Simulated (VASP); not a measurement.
A 63-atom supercell of Si (diamond) holds Sn on the Si site with a neighbouring Si vacancy in charge state +1. Its atoms are relaxed twice with PBE, with the total moment held at 1 and at 3 μB, and the HSE06 energies are taken at these fixed geometries. The numbers are results of HSE06 screened hybrid, VASP's PBE PAW potentials (set 64) (plane waves; VASP), not measurements. Settings: PREC = Normal, LREAL = Auto, ISYM = 0, NELECT = 251.0, EDIFF = 1E-5, 400 eV cut-off, 1×1×1 Γ-centred mesh, Gaussian smearing of 0.050 eV, potentials Si Sn.

The cell is charged, with a uniform compensating background. The supercell is sampled at Γ alone, which is coarse: total energies, pressure and levels can be off, energies of defects by several tenths of an eV.

Problem. Which spin state lies lower, and by how much?

Solution. The state with 1 μB lies lower, by 0.71 eV.

The cell is a supercell with a defect, built from Si (diamond). In the 3 μB state the Sn has left the Si site and sits about midway between it and the vacancy, with six Si neighbours at about 2.9 Å. The cell's shape comes from a PBE relaxation.
